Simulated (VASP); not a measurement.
An input for the unnamed code (written as the equivalent of a VASP run, and not itself run):

Unnamed-code input:
```yaml
crystal:
  lattice:
    - [5.4837802, 0.0000000, 0.0000000]
    - [0.0000000, 5.4837802, 0.0000000]
    - [0.0000000, 0.0000000, 3.9528592]
  atoms:
    - { symbol: Na, position: [0.0000000, 0.5000000, 0.5000000] }
    - { symbol: Na, position: [0.5000000, 0.0000000, 0.5000000] }
    - { symbol: Nb, position: [0.5000000, 0.5000000, 0.0000000] }
    - { symbol: Nb, position: [0.0000000, 0.0000000, 0.0000000] }
    - { symbol: O, position: [0.8003609, 0.6996391, 0.0000000] }
    - { symbol: O, position: [0.1996391, 0.3003609, 1.0000000] }
    - { symbol: O, position: [0.3003609, 0.8003609, 0.0000000] }
    - { symbol: O, position: [0.6996391, 0.1996391, 0.0000000] }
    - { symbol: O, position: [0.0000000, 0.0000000, 0.5000000] }
    - { symbol: O, position: [0.5000000, 0.5000000, 0.5000000] }
kpoints:
  mp_grid: { grid: [4, 4, 5] }
hamiltonian:
  xc: r2scan
  pseudopotentials: { kind: paw }
scf:
  occupations: { method: gaussian, width: 0.05 }
  max_iter: 100
relax:
  max_steps: 60
  f_tol: 0.02
  cell: {}
output: { forces: true, stress: true, eigenvalues: true }
```

Question: Write the VASP files for the same calculation (r2SCAN).

Answer: One answer among several that fit: 
**KPOINTS**
```
Regular mesh
0
gamma
 4 4 5
```

### INCAR
```
SIGMA = 0.05   # width (eV)
PREC = Accurate
ISIF = 3
ISMEAR = 0
NELM = 100
EDIFFG = -0.02   # ionic stop
IBRION = 2
LREAL = .False.   # projection in real space or not
ENCUT = 520   # plane-wave cut-off (eV)
METAGGA = R2SCAN
SYSTEM = NaNbO3
ALGO = Normal   # blocked Davidson
LMAXMIX = 4
EDIFF = 1E-6   # SCF stop (eV)
NSW = 60
LCHARG = .False.
LWAVE = .False.
LMIXTAU = .True.
LASPH = .True.   # aspherical one-centre terms
```

File POSCAR:
```
NaNbO3
1
    5.4837801516     0.0000000000    -0.0000000000
    0.0000000000     5.4837801516     0.0000000000
    0.0000000000     0.0000000000     3.9528592219
Na Nb O
2 2 6
Direct
  0.0000000000   0.5000000000   0.5000000000
  0.5000000000   0.0000000000   0.5000000000
  0.5000000000   0.5000000000   0.0000000000
  0.0000000000   0.0000000000   0.0000000000
  0.8003608899   0.6996391101   0.0000000000
  0.1996391101   0.3003608899   1.0000000000
  0.3003608899   0.8003608899   0.0000000000
  0.6996391101   0.1996391101   0.0000000000
  0.0000000000   0.0000000000   0.5000000000
  0.5000000000   0.5000000000   0.5000000000
```

POTCAR, in this order: Na_pv Nb_sv O (PBE.64 set). Program: vasp_std.

Limits of the translation: each code has its own PAW files, so the cut-off isn't converted (ENCUT is set for VASP's; basis.ecutwfc is left out, and the unnamed code then takes the one that its files recommend); the unnamed code stops its SCF on the density residual and VASP on the energy change (EDIFF).

The structure comes from a computed database's NaNbO3 entry (P4/mbm); how it stands against other phases isn't given here. This run relaxes it. Symmetry was kept, so distortions that lower it aren't found. The start is the result of an earlier pass.
